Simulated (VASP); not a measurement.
Input:

```
Ag2O
1.0
    4.67699     0.00000     0.00000
    0.00000     4.67699     0.00000
    0.00000     0.00000     4.67699
Ag O
4 2
Direct
  0.75000   0.25000   0.75000
  0.25000   0.75000   0.75000
  0.75000   0.75000   0.25000
  0.25000   0.25000   0.25000
  0.00000   0.00000   0.00000
  0.50000   0.50000   0.50000
```

Calculation: MS2 meta-GGA, VASP's PBE PAW potentials (set 64) (plane waves; VASP 6.6.1). Settings: 520 eV cut-off, 5×5×5 Γ-centred mesh, Gaussian smearing of 0.050 eV, potentials Ag O.

Question: What does the run give for the energy per atom (σ→0), pressure, band gap (on the k-mesh) with the smallest direct gap where there is one?

Answer: 
```yaml
band gap (on the k-mesh): 0.11 eV
smallest direct gap (on the k-mesh): 0.11 eV
energy per atom (σ→0): -2.523 eV/atom
pressure: 2.82 GPa
```

The absolute energy has meaning only against runs of the same code, potentials and settings.

The compound is Ag2O in the cuprite structure. This cell is one point of a volume scan, at 0.97 of the reference volume.
